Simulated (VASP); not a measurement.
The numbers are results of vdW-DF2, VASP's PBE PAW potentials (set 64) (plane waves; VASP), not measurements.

Input for VASP

### KPOINTS
```
k-points along high-symmetry lines
15
Line-mode
Reciprocal
  0.000000   0.000000   0.000000 ! GAMMA
  0.500000   0.000000   0.500000 ! X

  0.500000   0.000000   0.500000 ! X
  0.625000   0.250000   0.625000 ! U

  0.375000   0.375000   0.750000 ! K
  0.000000   0.000000   0.000000 ! GAMMA

  0.000000   0.000000   0.000000 ! GAMMA
  0.500000   0.500000   0.500000 ! L

  0.500000   0.500000   0.500000 ! L
  0.500000   0.250000   0.750000 ! W

  0.500000   0.250000   0.750000 ! W
  0.500000   0.000000   0.500000 ! X
```

**POSCAR**
```
K2S
1
    0.0000000000     3.7478153014     3.7478153014
    3.7478153014     0.0000000000     3.7478153014
    3.7478153014     3.7478153014     0.0000000000
K S
2 1
Direct
  0.2500000000   0.2500000000   0.2500000000
  0.7500000000   0.7500000000   0.7500000000
  0.0000000000   0.0000000000   0.0000000000
```

INCAR:
```
SYSTEM=K2S
PREC=Accurate; ENCUT=520; LREAL=F
LASPH=T; ICHARG=11
EDIFF=1E-7; NELM=100; ALGO=Normal
ISMEAR=0; SIGMA=0.05
GGA=ML; LUSE_VDW=T; AGGAC=0.0
ZAB_VDW=-1.8867
LWAVE=F; LCHARG=F; LORBIT=11
```

POTCAR, in this order: K_sv S (PBE.64 set). Program: vasp_std. Read from the step before: CHGCAR.

What will the output report for the number of irreducible k-points (NKPTS), largest plane-wave count, number of space-group operations, FFT grid (NGX, NGY, NGZ)?

```yaml
number of irreducible k-points (NKPTS): 90
largest_plane_wave_count: 2874
number_of_space_group_operations: 48
FFT grid (NGX, NGY, NGZ): 40 × 40 × 40
```

The compound is K2S in the antifluorite structure. It was relaxed first.
